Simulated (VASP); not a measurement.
Wanted: the native input for a VASP 6.6.1 run.

```
Task                   : single point
Functional             : r2SCAN
Potentials or basis    : VASP PAW PBE potentials, release 64 (O, Te, Cd)
Cutoff                 : 520 eV
k mesh                 : 12 × 12 × 4
Occupations            : fermi-dirac, width 0.02 eV
Spin                   : no spin polarisation
Dipole correction      : no
Further INCAR settings : ALGO = Normal; EDIFF = 1e-07; NBANDS = 26
```

Crystal: Cd2TeO.

```
O Te Cd
1.0
     4.03627    0.00000    0.00000
    -2.01814    3.49552    0.00000
     0.00000    0.00000    6.93096
O Te Cd
1 1 2
Direct
  0.66667 0.33333 0.00472
  0.33333 0.66667 0.48198
  0.66667 0.33333 0.69383
  0.33333 0.66667 0.06947
```

The cell was built by a generator and needn't be a form met in nature.

The input as run:

POSCAR

```
Cd2TeO
1.0
    4.0362731931      0.0000000000      0.0000000000
   -2.0181365965      3.4955151218      0.0000000000
    0.0000000000      0.0000000000      6.9309604627
O Te Cd
1 1 2
Direct
    0.6666666667      0.3333333333      0.0047225635
    0.3333333333      0.6666666667      0.4819767941
    0.6666666667      0.3333333333      0.6938280352
    0.3333333333      0.6666666667      0.0694726073
```

INCAR.step1

```
PREC = Accurate
ENCUT = 520
ISMEAR = -1
SIGMA = 0.02
LREAL = False
LASPH = True
NELM = 100
NBANDS = 26
GGA = PE
ALGO = Normal
EDIFF = 1E-4
LWAVE = True
LCHARG = False
```

INCAR.step2

```
PREC = Accurate
ENCUT = 520
EDIFF = 1E-7
ISMEAR = -1
SIGMA = 0.02
LREAL = False
LASPH = True
NELM = 100
ALGO = Normal
ISIF = 2
LWAVE = False
LCHARG = False
METAGGA = R2SCAN
LMIXTAU = True
NBANDS = 26
ISTART = 1
```

KPOINTS

```
regular mesh
0
Gamma
  12 12 4
```

Potentials or basis: VASP PAW PBE potentials, release 64 (O, Te, Cd).

The run is started by

```sh
$ cat potpaw_PBE.64/O/POTCAR potpaw_PBE.64/Te/POTCAR potpaw_PBE.64/Cd/POTCAR > POTCAR
$ cp INCAR.step1 INCAR
$ mpirun -np 1 vasp_std > vasp.out
$ cp INCAR.step2 INCAR
$ mpirun -np 1 vasp_std > vasp.out
```

It gave:

```
Pressure               : 0.5 GPa
Largest force          : 0.108 eV/Å
Band gap on the k mesh : none (metal or under the smearing width)
```

Caveat: the PAW data sets were made with another functional, which shifts forces and pressure a little.

It took 8 min on 1 thread of Intel(R) Xeon(R) Platinum 8488C (Sapphire Rapids), with other jobs on the host, peak memory 0.34 GiB.
